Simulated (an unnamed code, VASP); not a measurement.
# C: VASP beside the unnamed code, part 2 of 2

One calculation is typed for both programs; each brings its own data sets. How far apart do they land? The cell is taken from a series of runs on this material, whose earlier steps may have relaxed, scaled, displaced or heated it; both programs get it as it stands.

VASP 6.6.1 and the unnamed code.

So far: The starting structure; VASP: zone-centre phonons, LDA.

## Step 3: unnamed code: zone-centre phonons, LDA

Level of this step: the unnamed code beside VASP: Kohn-Sham DFT, plane waves, LDA (unnamed code).

The unnamed code runs on its default PAW (the set named soft_2) files.

The same cell, functional (in two slightly different forms), mesh and smearing now go to the unnamed code, which takes its cutoff from its data sets.

The input, input.yaml:

```yaml
crystal:
  lattice:
    - [2.4447053745, 0.0, 0.0]
    - [-1.2223526873, 2.1171769591, 0.0]
    - [0.0, 0.0, 23.8]
  atoms:
    - { symbol: C, position: [0.3333333333, 0.6666666667, 0.4201680672] }
    - { symbol: C, position: [0.6666666667, 0.3333333333, 0.4201680672] }
  periodic: [true, true, false]
kpoints:
  mp_grid: { grid: [21, 21, 1] }
hamiltonian:
  xc: lda
scf:
  occupations: { method: methfessel_paxton, width: 0.15 }
output:
  eigenvalues: true
phonons:
  method: dfpt
  qmesh: [7, 7, 1]
  temperatures: { t_max: 1000, t_step: 50 }
  qpath:
    path:
      - [0.0, 0.0, 0.0]
      - [0.5, 0.0, 0.0]
      - [0.33333333, 0.33333333, 0.0]
      - [0.0, 0.0, 0.0]
    npoints: 10
```

The run is started by

```bash
$ dft run input.yaml --threads 8 --pin off --max-ram 14336MiB --backend cpu --events-out ev --progress --plain --runs-dir out
```

Numbers of over 12 decimals in the logs are rounded to 6 here.

Log:

```text
Warning: crystal.symmetry: narrowed to the stabiliser of the run's FFT grids — unitary ops 24 → 12. A phonons.method: dfpt run fills in the rows of the dynamical matrix that it does not solve by its symmetry operations, which is exact only for operations that map its FFT grids onto themselves: filled in by any other, the frequencies could depend on the order in which like atoms are typed, or, by more than the grids' own error, on where the crystal sits among the grids' points. Excluded: 12 operations. The run can therefore solve more perturbations, solve them on more k-points, or both, and cost more. [rest of the remark cut]
Engine: dft, aarch64-unknown-linux-gnu
Pseudopotentials: kind: paw
Pseudopotential: C, paw, valence charge 4, recommended cutoff 420 eV (normal), C.paw
Functional definition: SPW92
  exchange = slater_x
  correlation = pw_c
Crystal: 2 atoms, lattice volume = 123.186 Å³
Basis set: ecut = 420 eV, 2341 PW (Γ), exchange–correlation on 36×36×320 points (8 copies of the dense FFT grid, shifted against one another)
Bands: 8, of which v1, the nominal top of the filled ones, is band 4 counted from 1 (3 counted from 0)
Symmetry: 24 space group operations
k-points: 48 of 441 (irreducible under 12 space group operations)
Non-local potential: C, projectors of the file, l = 0: 2, l = 1: 2, l = 2: 1
PAW form: soft (Blöchl's): semilocal exchange-correlation on the pseudo side does not see the compensation charge
PAW frozen core: C, regenerated for the run's functional, and the local potential with it (the file was generated under x = pbe(κ = 0.804, μ = 0.219515), c = pbe(β = 0.066725))
PAW one-centre angular grid: C, 110 points (default); XC on 64 Gauss nodes
Initial density: superposition of atomic densities (neutral atoms: chi_scale 0, normalization atom), corrected by the library's trained network
Initial wavefunctions: pseudopotential atomic-orbital guess
Functional: x = slater, c = lda
SCF iter   1: F=—  HF=-485.916772 eV  |F-HF|=—  |Δ(HF+E_count)|=         —  Δρ=2.57e-3  dr2=3.11e-3  ethr=1.77e-3  ⟨swp⟩=7.8  Hψ=3633  notcnv=0
preconditioner: auto → LDOS  [metal: Δε(μ)=0.000 eV  Ē_g=16.343 eV  σ=0.150 eV  W_gap=0.00  n_scr=12 (ndim 8)  ℏωp=9.5 eV  f_vac=0.813  D(μ)=0.10/eV (n_scr^D=2)  β→1.0]
SCF iter   2: F=—  HF=-485.917740 eV  |F-HF|=—  |Δ(HF+E_count)|=   9.68e-4  S|Δr|=    0.00e0  Δρ=3.66e-4  dr2=1.76e-4  ethr=3.88e-5  ⟨swp⟩=2.8  Hψ=1228  notcnv=0
SCF iter   3: F=—  HF=-485.917658 eV  |F-HF|=—  |Δ(HF+E_count)|=   8.27e-5  S|Δr|=    0.00e0  Δρ=8.30e-5  dr2=7.81e-6  ethr=2.20e-6  ⟨swp⟩=2.9  Hψ=684  notcnv=0
SCF iter   4: F=—  HF=-485.917657 eV  |F-HF|=—  |Δ(HF+E_count)|=   1.17e-6  S|Δr|=    0.00e0  Δρ=8.60e-6  dr2=5.25e-8  ethr=9.76e-8  ⟨swp⟩=3.2  Hψ=676  notcnv=0
SCF iter   5: F=—  HF=-485.917661 eV  |F-HF|=—  |Δ(HF+E_count)|=   4.18e-6  S|Δr|=    0.00e0  Δρ=5.77e-7  dr2=7.02e-10  ethr=6.57e-10  ⟨swp⟩=2.9  Hψ=688  notcnv=0
SCF iter   6: F=—  HF=-485.917661 eV  |F-HF|=—  |Δ(HF+E_count)|=   2.29e-9  S|Δr|=    0.00e0  Δρ=9.31e-8  dr2=1.24e-11  ethr=8.78e-12  ⟨swp⟩=3.0  Hψ=675  notcnv=0
SCF iter   7: F=-485.917661 eV  HF=-485.917661 eV  |F-HF|=5.68e-14  |Δ(HF+E_count)|=  1.95e-11  S|Δr|=    0.00e0  Δρ=8.53e-9  dr2=7.09e-14  ethr=1.00e-12  ⟨swp⟩=13.2  Hψ=3121  notcnv=0
SCF 1 converged in 7 iterations: F = -485.917661 eV  dr2 = 7.09e-14
  greatest PAW one-centre occupation: 0.671 electrons in one spin orbital (limit 2), on the C atom at site 1 (counted from 0), in its partial waves of l = 0
NSCF: frozen V_eff on 48 k-points
NSCF: frozen V_eff on 121 k-points
DFPT response loops at q = (0, 0, 0) (fractional): preconditioner auto → none (partly filled bands, converged f_vac=0.822); β = 0.50; Broyden in place of MSR1
NSCF: frozen V_eff on 462 k-points
DFPT response loops at q = (0, 0.142857, 0) (fractional): mixed as the last ones told, above
NSCF: frozen V_eff on 462 k-points
DFPT response loops at q = (0, 0.285714, 0) (fractional): mixed as the last ones told, above
NSCF: frozen V_eff on 462 k-points
DFPT response loops at q = (0, 0.428571, 0) (fractional): mixed as the last ones told, above
NSCF: frozen V_eff on 882 k-points
DFPT response loops at q = (0.142857, 0.142857, 0) (fractional): mixed as the last ones told, above
NSCF: frozen V_eff on 882 k-points
DFPT response loops at q = (0.142857, 0.285714, 0) (fractional): mixed as the last ones told, above
NSCF: frozen V_eff on 462 k-points
DFPT response loops at q = (0.142857, 0.428571, 0) (fractional): mixed as the last ones told, above
NSCF: frozen V_eff on 882 k-points
DFPT response loops at q = (0.285714, 0.285714, 0) (fractional): mixed as the last ones told, above
SCF converged after 7 iterations
Stability not checked: this state was not tested for a lower state beside it, because cold or Methfessel-Paxton smearing, or corrected tetrahedra, fill the levels in a way that the test cannot read (fill_not_monotonic; see scf.lower_state_search)
Free energy (F): -485.917661 eV
Harris-Foulkes:  -485.917661 eV  (|F-HF|=5.68e-14)
Internal energy: -485.917277 eV  (E = F + TS)
E sigma→0 (E₀):  -485.917565 eV
Entropy (-TS):   -0.000384 eV (-0.192 meV/atom)
Fermi energy:    -4.479772 eV
Step filling:    the computed levels leave a gap of 0.0000 eV = 0.0 smearing widths at the electron count; against every level under it full and every level over it empty, smearing changes F+E_penalty+E_count by -0.384 meV and its σ→0 estimate by -0.288 meV
--- Per-component energies (eV) ---
  E_band       = -109.134915
  E_kinetic    = 183.049285
  E_local      = -6250.384424  (includes V_loc(G=0)·N_el)
  E_nonlocal   = 57.150738
  E_hartree    = 3017.475611
  E_xc         = -95.216388
  E_vxc        = -118.385640  (∫ρ·V_xc dr)
  E_paw        = -183.935809  (= ΣΔE_a)
  E_vpaw       = -15.516105  (= ΣTr[D̂ρ^β])
  E_aug_tail   = 0.000020  (compensation charges beyond the density's cutoff)
  E_ewald      = 2785.818026
  E_core_change = 0.125665  (= ΣΔE_core)
  E_smearing   = -0.000384  (= −TS)
  E_closure    = 0.000000  (closes the sum)
  Σ components = -485.917661   (vs F -485.917661, Δ=0.00e0)
--- Band table (eV; the first three rows and the last of 48) ---
  k-point 0: bands = ["-23.9867", "-12.2973", "-7.5024", "-7.5024", "-1.1450 (-1.1451°)", "-0.2073 (-0.2214°)", "0.4539", "0.7172"]
  k-point 1: bands = ["-23.9327", "-12.2316", "-7.7188", "-7.6214", "-1.0716 (-1.0718°)", "-0.1325 (-0.1464°)", "0.5296", "0.7926"]
  k-point 2: bands = ["-23.7708", "-12.0354", "-8.3290", "-7.9474", "-0.8514 (-0.8515°)", "0.0919 (0.0783°)", "0.7566", "1.0184"]
  k-point 47: bands = ["-16.9454", "-16.9454", "-15.2660", "-4.4798", "-4.4798", "5.9439", "8.5584", "8.5584"]
  ° read free of the cell's end (the report's vacuum.weakly_bound_levels)
--- Phonons (Γ-DFPT): 2 representative perturbations + reference (Σ response iterations 8) ---
  ASR residual: 1.342e-5 → 0.000e0 eV/Å²; symmetrization residual: 1.530e-9 eV/Å²
  The last average, over the group as it would stand without the narrowing to the FFT grids, took up to 4.263e-14 eV/Å² of the zone centre's force constants
  ASR residual per site (eV/Å²): 1.34e-5 1.34e-5
  Γ frequencies (cm⁻¹): 0.00 0.00 0.00 897.84 1549.18 1549.18
--- Phonons (arbitrary-q DFPT): 8 irreducible q on the 7×7×1 mesh ---
  q = [0.0000, 0.0000, 0.0000] (star 1, of the zone-centre solve; hermiticity 2.89e-11, symmetrization 1.44e-11, taken by the last average 6.70e-16): -0.00 0.00 0.00 897.84 1549.18 1549.18
  q = [0.0000, 0.1429, 0.0000] (star 6, 6 solved perturbations on 231 of 441 k-point pairs; hermiticity 3.26e-8, symmetrization 4.12e-9, taken by the last average 4.16e-9): 52.43 295.10 479.48 880.32 1563.73 1641.48
  q = [0.0000, 0.2857, 0.0000] (star 6, 6 solved perturbations on 231 of 441 k-point pairs; hermiticity 3.38e-8, symmetrization 4.01e-9, taken by the last average 5.76e-9): 204.00 509.44 817.56 900.29 1491.69 1603.00
  q = [0.0000, 0.4286, 0.0000] (star 6, 6 solved perturbations on 231 of 441 k-point pairs; hermiticity 2.61e-8, symmetrization 3.07e-9, taken by the last average 4.57e-9): 413.63 613.85 689.53 1233.08 1442.37 1468.80
  q = [0.1429, 0.1429, 0.0000] (star 6, 2 solved perturbations in 672 linear systems a pass and spin channel, the states on 441 of 441 k-point pairs; hermiticity 1.34e-8, symmetrization 1.54e-12, taken by the last average 6.62e-9): 150.87 523.73 758.90 840.24 1500.68 1618.49
  q = [0.1429, 0.2857, 0.0000] (star 12, 6 solved perturbations on 441 of 441 k-point pairs: no pair is spared here; hermiticity 2.31e-8, symmetrization 4.66e-9, taken by the last average 4.35e-9): 322.20 705.72 743.25 1062.18 1440.24 1516.17
  q = [0.1429, 0.4286, 0.0000] (star 6, 3 solved perturbations on 231 of 441 k-point pairs; hermiticity 1.37e-8, symmetrization 7.95e-12, taken by the last average 4.89e-9): 476.27 623.78 761.13 1306.57 1346.04 1422.15
  q = [0.2857, 0.2857, 0.0000] (star 6, 2 solved perturbations in 672 linear systems a pass and spin channel, the states on 441 of 441 k-point pairs; hermiticity 7.86e-9, symmetrization 2.08e-11, taken by the last average 4.27e-9): 458.27 619.83 939.35 1173.16 1351.00 1375.68
  sum rule: each row above includes the acoustic sum rule's correction from the zone centre's row sums; it moved no ω² by more than (0.55 cm⁻¹)²
  mesh force constants: q→R imaginary residual 0.00e0; ASR residual 1.342e-5 → 0.000e0 eV/Å²; symmetrization residual 7.105e-14 eV/Å²
  interpolated dispersion: 31 rows × 6 modes
  density of states and harmonic sums: on the 35×35×1 q-mesh, interpolated from the force constants of a 7×7×1 supercell (no non-analytic term)
  largest difference from the sums on the solved wave vectors: F 1.48e-2 eV, S 1.99e-5 and C_V 5.07e-6 eV/K
  zero-point energy: 0.347813 eV/cell   skipped modes (ω ≤ 0): 3   left out of the sums: 4.08e-4 of the cell's modes: C_V's classical limit lies that fraction below 3 k_B per atom; for a crystal, a wire or a layer, F and S can be off by more, and a phonons.interpolated_qmesh denser along its periods is the remedy for the sampling
```

Wall time 79 s (8 threads of Arm Neoverse V2, shared host).

## Step 4: Side by side

Known differences besides the potentials themselves: the unnamed code cuts the interaction across the vacuum, VASP repeats the sheet without a dipole correction; VASP's run holds the zone centre alone; the cutoff is 420 eV in the unnamed code and 600 eV in VASP; VASP's log shows a relativistic correction to its local exchange, the unnamed code's none. Total energies have different zeros and are not compared.

Both answers:

```tsv
quantity	unnamed code	VASP	difference
optical mode 1 (cm⁻¹)	897.8	896.7	+0.13 %
optical mode 2 to 3 (cm⁻¹)	1549.2	1548.8	+0.03 %
```

Modes are paired by rising frequency, not by their patterns, so a pair may set unlike modes beside each other; they are those without the splitting of longitudinal modes. Where the cell holds vacuum, a pressure given here is an average over it and none of the material.

## Step 5: Summary of results

```json
{"r.m.s. difference of the optical zone-centre modes, each program's sorted by frequency (zone-centre phonons, LDA)": "0.74 cm⁻¹"}
```

**Reading.** The r.m.s. difference of the optical zone-centre modes, each program's sorted by frequency is 0.74 cm⁻¹ (zone-centre phonons, LDA). How closely two codes agree says nothing of how well the functional describes the real material.

[Lines on the potential files, build, host, timing and source positions are cut from VASP's logs without a mark.]

[Logs are printed without paths, hosts, clocks, repeated set-up lines and the standing remarks that a program may print on its own settings, such as how far it seeks lower states.]

[Hosts, paths, dates, database ids (printed as entryN), source tags and the programs' standing remarks are cut or masked in the printed files.]

[VASP runs that did not converge can be left out without a line of their own.]
